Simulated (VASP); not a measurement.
OSZICAR of a VASP run on GaN (zinc blende):

File OSZICAR:
```
       N       E                     dE             d eps       ncg     rms          rms(c)
DAV:   1     0.984679425821E+02    0.98468E+02   -0.98352E+03   947   0.250E+03
DAV:   2    -0.176756885891E+01   -0.10024E+03   -0.94747E+02  1055   0.374E+02
DAV:   3    -0.950172369862E+01   -0.77342E+01   -0.76732E+01   995   0.923E+01
DAV:   4    -0.964091088641E+01   -0.13919E+00   -0.13905E+00  1134   0.132E+01
DAV:   5    -0.964278662833E+01   -0.18757E-02   -0.18757E-02   995   0.137E+00    0.762E+00
DAV:   6    -0.768852241320E+01    0.19543E+01   -0.59205E+00  1387   0.480E+01    0.266E+00
DAV:   7    -0.769140242381E+01   -0.28800E-02   -0.33888E-01   915   0.799E+00    0.174E+00
DAV:   8    -0.768345341742E+01    0.79490E-02   -0.72584E-02  1028   0.426E+00    0.804E-01
DAV:   9    -0.767834949144E+01    0.51039E-02   -0.21377E-02  1362   0.365E+00    0.195E-01
DAV:  10    -0.767866375028E+01   -0.31426E-03   -0.18831E-03  1056   0.747E-01    0.744E-02
DAV:  11    -0.767857671692E+01    0.87033E-04   -0.36828E-04  1349   0.396E-01    0.127E-02
DAV:  12    -0.767858131955E+01   -0.46026E-05   -0.34395E-05   965   0.695E-02    0.763E-03
DAV:  13    -0.767858081651E+01    0.50305E-06   -0.13050E-06   691   0.146E-02
   1 F= -.76785808E+01 E0= -.76785808E+01  d E =-.767858E+01
```

Task: Which electronic solver shows in the log?

Result: It is blocked Davidson (ALGO = Normal, or the opening steps of other solvers). The INCAR had ALGO = Normal.

Task: Can the final energy be trusted as converged?

Result: Self-consistency was reached. It stopped with EDIFF = 1E-6, NELM = 100, NSW = 60 and EDIFFG = -0.01 after 1 ionic step (optB86b-vdW, plane waves, VASP's PBE PAW potentials (set 64)).

The compound is GaN in the zinc blende structure, a metastable form; wurtzite is the usual one. The cell and atoms were free to relax (ISIF = 3), and the starting structure (a = 4.52 Å) already met the EDIFFG criterion, so the run ended after its first step.
